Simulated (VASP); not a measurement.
OSZICAR of a VASP run on Ag (fcc):

**OSZICAR**
```
       N       E                     dE             d eps       ncg     rms          rms(c)
DAV:   1     0.408682197520E+02    0.40868E+02   -0.54000E+03  4648   0.102E+03
DAV:   2    -0.261289745105E+01   -0.43481E+02   -0.41372E+02  4484   0.196E+02
DAV:   3    -0.295214339074E+01   -0.33925E+00   -0.33915E+00  5119   0.213E+01
DAV:   4    -0.295287819692E+01   -0.73481E-03   -0.73479E-03  4902   0.935E-01
DAV:   5    -0.295288396472E+01   -0.57678E-05   -0.57687E-05  4870   0.746E-02    0.447E+00
DAV:   6    -0.272420715439E+01    0.22868E+00   -0.11337E+00  4478   0.114E+01    0.300E+00
DAV:   7    -0.271826583893E+01    0.59413E-02   -0.69108E-03  4711   0.938E-01    0.172E+00
DAV:   8    -0.271589671934E+01    0.23691E-02   -0.68489E-04  4555   0.267E-01    0.570E-02
DAV:   9    -0.271590603279E+01   -0.93134E-05   -0.72342E-06  5121   0.260E-02    0.134E-02
DAV:  10    -0.271591238051E+01   -0.63477E-05   -0.38236E-06  4716   0.246E-02    0.343E-03
DAV:  11    -0.271591213141E+01    0.24910E-06   -0.66898E-08  3681   0.274E-03    0.430E-04
DAV:  12    -0.271591208513E+01    0.46279E-07   -0.53588E-09  2288   0.817E-04
   1 F= -.27159121E+01 E0= -.27157594E+01  d E =-.458123E-03
```

**Question.** Which electronic solver shows in the log?

**Answer.** It is blocked Davidson (ALGO = Normal, or the opening steps of other solvers). The INCAR had ALGO = Normal.

**Question.** Can the final energy be trusted as converged?

**Answer.** The run converged. It stopped with EDIFF = 1E-7, NELM = 100 (PBE GGA, plane waves, VASP's PBE PAW potentials (set 64)).

The compound is Ag in the fcc structure. This cell was strained or had an atom moved on purpose.
